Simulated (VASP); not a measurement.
KBr (rock salt), at 1.04 of the tabulated volume:

```xyz
2
Lattice="0.0000 3.3434 3.3434 3.3434 0.0000 3.3434 3.3434 3.3434 0.0000" Properties=species:S:1:pos:R:3 pbc="T T T"
K      0.0000     0.0000     0.0000
Br     3.3434     3.3434     3.3434
```

The lowest empty band near Γ, direction [110], from PBE with spin-orbit coupling in VASP (PAW); its two spin partners are averaged. The gap over the points computed is 4.17 eV, and the next band on that side lies 3.26 eV away at the edge.

Numerical set-up: 400 eV cut-off, 8×8×8 Γ-centred mesh, Gaussian smearing of 0.050 eV, potentials K_sv Br.

| distance from the edge in k (1/Å) | distance in energy (meV) |
|---|---|
| 0.018 | 3.2 |
| 0.025 | 6.2 |
| 0.035 | 12.1 |
| 0.050 | 24.5 |
| 0.070 | 47.8 |

Question: Fit E(1 + αE) = ħ²k²/2m* (ħ²/2m0 = 3.810 eV Å²) and predict the row at 0.095 1/Å.

Answer: The rows don't resolve α, so a parabola serves: the electron mass is m* = 0.390 m0, and so 88.2 meV. The run gave 87.3 meV, -0.9 meV from the fit.

Left out are points under 3 meV from the edge, since the levels carry 0.1 meV, and points farther than half the way to the next band.

The compound is KBr in the rock salt structure. The cell was not relaxed at this level.
